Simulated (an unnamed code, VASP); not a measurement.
**Cross-check of LiCaI3 between VASP and the unnamed code**

Aim: how closely do two programs agree when they are given the same cell, functional and k mesh? The cell is invented: As first built, before any earlier steps moved the atoms or strained the cell (in the runner's words): I for F, Ca for Ba in the BaLiF3 structure of space group Pm-3m. It may not be a known or stable phase. The cell is taken from a series of runs on this material, whose earlier steps may have relaxed, scaled, displaced or heated it; both programs get it as it stands.

Calculated with the unnamed code; plane waves, with VASP 6.6.1 beside it; PBEsol.

**1. Starting point**

It takes space group Pm-3m (No. 221, cubic). Conventional cell: a = 4.661 Å, b = 4.661 Å, c = 4.661 Å, α = 90.00°, β = 90.00°, γ = 90.00°. Nearest to Ca lie 12 I at 3.30 Å. Nearest to Li lie 6 I at 2.33 Å. Nearest to I lie 2 Li at 2.33 Å and 4 Ca at 3.30 Å. It derives from BaLiF3. As first built, before any earlier steps moved the atoms or strained the cell (in the runner's words): I for F, Ca for Ba in the BaLiF3 structure of space group Pm-3m. Farther neighbours and most contacts between anions are not listed.

Coordinates:

```cif
data_structure
_symmetry_space_group_name_H-M 'P 1'
_symmetry_Int_Tables_number 1
_cell_length_a 4.6614
_cell_length_b 4.6614
_cell_length_c 4.6614
_cell_angle_alpha 90.000
_cell_angle_beta 90.000
_cell_angle_gamma 90.000
_cell_volume 101.29
loop_
_atom_site_label
_atom_site_type_symbol
_atom_site_fract_x
_atom_site_fract_y
_atom_site_fract_z
_atom_site_occupancy
Ca1 Ca 0.00000 0.00000 0.00000 1
Li2 Li 0.50000 0.50000 0.50000 1
I3 I 0.00000 0.50000 0.50000 1
I4 I 0.50000 0.50000 0.00000 1
I5 I 0.50000 0.00000 0.50000 1
```

**2. The unnamed code: relaxation of cell and atoms, PBEsol**

The unnamed code runs on its default PAW (the set named soft_2) files.

The relaxed volume is the usual yardstick between codes: in a stiff, nearly cubic crystal its relative difference is about their pressure difference at one cell divided by the bulk modulus.

input.yaml

```yaml
crystal:
  lattice:
    - [4.6614219551, 0.0, 0.0]
    - [0.0, 4.6614219551, 0.0]
    - [0.0, 0.0, 4.6614219551]
  atoms:
    - { symbol: Ca, position: [0.0, 0.0, 0.0] }
    - { symbol: Li, position: [0.5, 0.5, 0.5] }
    - { symbol: I, position: [0.0, 0.5, 0.5] }
    - { symbol: I, position: [0.5, 0.5, 0.0] }
    - { symbol: I, position: [0.5, 0.0, 0.5] }
kpoints:
  mp_grid: { grid: [6, 6, 6] }
scf:
  occupations: { method: gaussian, width: 0.03 }
hamiltonian:
  xc: pbesol
output:
  forces: true
  stress: true
relax:
  f_tol: 0.02
  max_steps: 60
  cell: {}
```

Started as:

```console
dft run input.yaml --threads 2 --pin off --max-ram 4096MiB --backend cpu --events-out ev --progress --plain --runs-dir out
```

Numbers of over 12 decimals in the logs are rounded to 6 here.

Output:

```text
Engine: dft, aarch64-unknown-linux-gnu
Pseudopotentials: kind: paw
Pseudopotential: Ca, paw, valence charge 10, recommended cutoff 420 eV (normal), Ca.paw
Pseudopotential: Li, paw, valence charge 3, recommended cutoff 420 eV (normal), Li.paw
Pseudopotential: I, paw, valence charge 17, recommended cutoff 420 eV (normal), I.paw
Functional definition: PBEsol
  exchange = pbesol_x
  correlation = pbesol_c
Crystal: 5 atoms, lattice volume = 101.287 Å³
Basis set: ecut = 420 eV, 1935 PW (Γ), exchange–correlation on 64×64×64 points (8 copies of the dense FFT grid, shifted against one another)
Bands: 39, of which v1, the nominal top of the filled ones, is band 32 counted from 1 (31 counted from 0)
Symmetry: 48 space group operations
Space group: Pm-3m (ITA 221), of the structure as read, at distance tolerance 4.7e-5 Å
k-points: 20 of 216
Non-local potential: Ca, projectors of the file, l = 0: 3, l = 1: 2, l = 2: 2
Non-local potential: Li, projectors of the file, l = 0: 3, l = 1: 2, l = 2: 1
Non-local potential: I, projectors of the file, l = 0: 2, l = 1: 2, l = 2: 2, l = 3: 2
PAW form: soft (Blöchl's): semilocal exchange-correlation on the pseudo side does not see the compensation charge
PAW frozen core: Ca, regenerated for the run's functional, and the local potential with it (the file was generated under x = pbe(κ = 0.804, μ = 0.219515), c = pbe(β = 0.066725))
PAW frozen core: I, regenerated for the run's functional, and the local potential with it (the file was generated under x = pbe(κ = 0.804, μ = 0.219515), c = pbe(β = 0.066725))
PAW one-centre angular grid: Ca, 110 points (default); XC on 64 Gauss nodes
PAW one-centre angular grid: Li, 110 points (default); XC on 64 Gauss nodes
PAW one-centre angular grid: I, 590 points (default); XC on 64 Gauss nodes
Initial density: superposition of atomic densities (neutral atoms: chi_scale 0, normalization atom), corrected by the library's trained network
Initial wavefunctions: pseudopotential atomic-orbital guess
Functional: x = pbesol(κ = 0.804, μ = 0.123457), c = pbesol(β = 0.046)
SCF iter   1: F=—  HF=-24295.025608 eV  |F-HF|=—  |Δ(HF+E_count)|=         —  Δρ=3.32e-3  dr2=1.57e-2  ethr=1.77e-3  ⟨swp⟩=11.1  Hψ=4082  notcnv=0
preconditioner: auto → Resta (q_TF=auto, 2.527 Å⁻¹)  ε∞=4.6  [insulator: Δε(μ)=0.432 eV  Ē_g=9.563 eV  σ=0.030 eV  W_gap=0.68  n_scr=26 (ndim 8)  ℏωp=18.1 eV  f_vac=0.000  D(μ)=0.51/eV (n_scr^D=0)  ε∞_Penn≈4.6]
SCF iter   2: F=—  HF=-24295.021057 eV  |F-HF|=—  |Δ(HF+E_count)|=   4.55e-3  Δρ=1.53e-3  dr2=2.63e-3  ethr=2.45e-5  ⟨swp⟩=2.5  Hψ=1696  notcnv=0  defer=29
SCF iter   3: F=—  HF=-24295.020259 eV  |F-HF|=—  |Δ(HF+E_count)|=   7.98e-4  Δρ=3.97e-4  dr2=3.58e-4  ethr=4.12e-6  ⟨swp⟩=2.0  Hψ=1384  notcnv=0  defer=29
SCF iter   4: F=—  HF=-24295.020192 eV  |F-HF|=—  |Δ(HF+E_count)|=   6.66e-5  Δρ=1.33e-4  dr2=3.58e-5  ethr=5.60e-7  ⟨swp⟩=2.0  Hψ=934  notcnv=0  defer=29
SCF iter   5: F=—  HF=-24295.020223 eV  |F-HF|=—  |Δ(HF+E_count)|=   3.12e-5  Δρ=2.46e-5  dr2=5.40e-7  ethr=5.59e-8  ⟨swp⟩=2.0  Hψ=1286  notcnv=0  defer=29
SCF iter   6: F=-24295.020223 eV  HF=-24295.020223 eV  |F-HF|=1.51e-8  |Δ(HF+E_count)|=   1.46e-7  Δρ=4.69e-6  dr2=2.32e-8  ethr=1.56e-10  ⟨swp⟩=4.3  Hψ=2502  notcnv=0
SCF 1 converged in 6 iterations: F = -24295.020223 eV  dr2 = 2.32e-8
  greatest PAW one-centre occupation: 1.001 electrons in one spin orbital (limit 2), on the Li atom at site 1 (counted from 0), in its partial waves of l = 0
relax step   1: F+E_penalty+E_count = -24295.02022328 eV  Δ(F+E_penalty+E_count) = +0.000e0 eV  max|allowed force component| = 1.353e-28 eV/Å  Δτ_max = 0.0000 Å  P = +31.806 GPa  Ω = 101.287 Å³  (6 SCF iters, dr2 threshold 1.00e-7 eV, accepted)
[...]
relax step   8: F+E_penalty+E_count = -24298.92308494 eV  Δ(F+E_penalty+E_count) = -1.838e-2 eV  max|allowed force component| = 9.414e-30 eV/Å  Δτ_max = 0.0000 Å  P = +0.367 GPa  Ω = 158.293 Å³  energy of the carried Pulay correction = -4.419e-4 eV  (5 SCF iters, dr2 threshold 5.00e-7 eV, accepted)
[...]
relax step   9: F+E_penalty+E_count = -24298.92540797 eV  Δ(F+E_penalty+E_count) = -2.323e-3 eV  max|allowed force component| = 1.373e-29 eV/Å  Δτ_max = 0.0000 Å  P = +0.011 GPa  Ω = 160.480 Å³  energy of the carried Pulay correction = -6.697e-4 eV  (5 SCF iters, dr2 threshold 3.37e-7 eV, accepted)
[...]
relax step  10: F+E_penalty+E_count = -24298.92603377 eV  Δ(F+E_penalty+E_count) = -6.258e-4 eV  max|allowed force component| = 6.127e-30 eV/Å  Δτ_max = 0.0000 Å  P = +0.008 GPa  Ω = 160.480 Å³  stress off target by 8.32e-3 GPa  SCF on the basis re-selected at this cell (its energy is not comparable with the rows above)  (8 SCF iters)
basis re-selected at this cell: Δ(F+E_penalty+E_count) = -6.258e-4 eV, ΔP = -0.002 GPa vs the last step (what re-selecting the basis moved, of the pressure what is left beyond the Pulay correction that the steps carried, after the strain that the cell walked since its last selection, with what the two solves' SCF thresholds leave and, on support functions, any second-order correction that the steps lacked; it is no measure of the basis error at this ecutwfc). The dense FFT grid was sized anew with the basis: this SCF ran on 40×40×40 points, the steps before it on 36×36×36, so part of this shift can come from that change (see relax.cell in the input reference). [rest of the remark cut]
SCF converged after 8 iterations
Free energy (F): -24298.926034 eV
Harris-Foulkes:  -24298.926034 eV  (|F-HF|=7.28e-12)
Internal energy: -24298.926034 eV  (E = F + TS)
E sigma→0 (E₀):  -24298.926034 eV
Fermi energy:    6.606670 eV
--- Per-component energies (eV) ---
  E_band       = -1351.450709
  E_kinetic    = 865.924172
  E_local      = -6794.981255  (includes V_loc(G=0)·N_el)
  E_nonlocal   = -234.950549
  E_hartree    = 3355.347080
  E_xc         = -527.994704
  E_vxc        = -569.445311  (∫ρ·V_xc dr)
  E_paw        = -15066.604018  (= ΣΔE_a)
  E_vpaw       = -1328.691967  (= ΣTr[D̂ρ^β])
  E_aug_tail   = 0.000028  (compensation charges beyond the density's cutoff)
  E_ewald      = -5897.022009
  E_core_change = 1.355221  (= ΣΔE_core)
  E_smearing   = -0.000000  (= −TS)
  E_closure    = 0.000000  (closes the sum)
  Σ components = -24298.926034   (vs F -24298.926034, Δ=0.00e0)
--- Forces (eV/Å), atoms counted from 1 ---
  atom   1  Ca    -0.00000000     0.00000000     0.00000000
  atom   2  Li     0.00000000     0.00000000    -0.00000000
  atom   3  I      0.00000000    -0.00000000     0.00000000
  atom   4  I      0.00000000     0.00000000     0.00000000
  atom   5  I      0.00000000     0.00000000     0.00000000
  max |Σ_I F_I| component: 1.30e-29 eV/Å
--- Stress (GPa, compression-positive) ---
        0.008321       0.000000      -0.000000
        0.000000       0.008321       0.000000
       -0.000000       0.000000       0.008321
  P = ⅓ Tr σ = 0.0083 GPa (0.083 kbar)
--- Relaxed structure (8 steps of the walk, 8 accepted, 2 SCFs on fresh bases) ---
  F+E_penalty+E_count = -24298.92603377 eV   max|allowed force component| = 6.127e-30 eV/Å   (the final SCF, on the basis selected at the relaxed cell)
  cell:  # Å, volume = 160.4803 Å³
    - [5.434262, 0, 0]
    - [0, 5.434262, 0]
    - [0, 0, 5.434262]
  atoms:
    - { symbol: Ca, position: [0, 0, 0] }
    - { symbol: Li, position: [0.5, 0.5, 0.500000] }
    - { symbol: I, position: [0, 0.5, 0.500000] }
    - { symbol: I, position: [0.5, 0.5, 0] }
    - { symbol: I, position: [0.5, 0, 0.500000] }
```

Run time: 21 s. Hardware: 2 threads of Arm Neoverse V2, shared host; peak memory 0.47 GiB.

In the SCF lines HF is the Harris–Foulkes energy and dr2 the Hartree energy of the density residual, in eV; the loop may stop once dr2 is under the threshold and the program's other checks hold. Hψ counts applications of the Hamiltonian.

(Continued in part 2 of 2.)

[Lines on the potential files, build, host, timing and source positions are cut from VASP's logs without a mark.]

[Logs are printed without paths, hosts, clocks, repeated set-up lines and the standing remarks that a program may print on its own settings, such as how far it seeks lower states.]

[Hosts, paths, dates, database ids (printed as entryN), source tags and the programs' standing remarks are cut or masked in the printed files.]

[VASP runs that did not converge can be left out without a line of their own.]
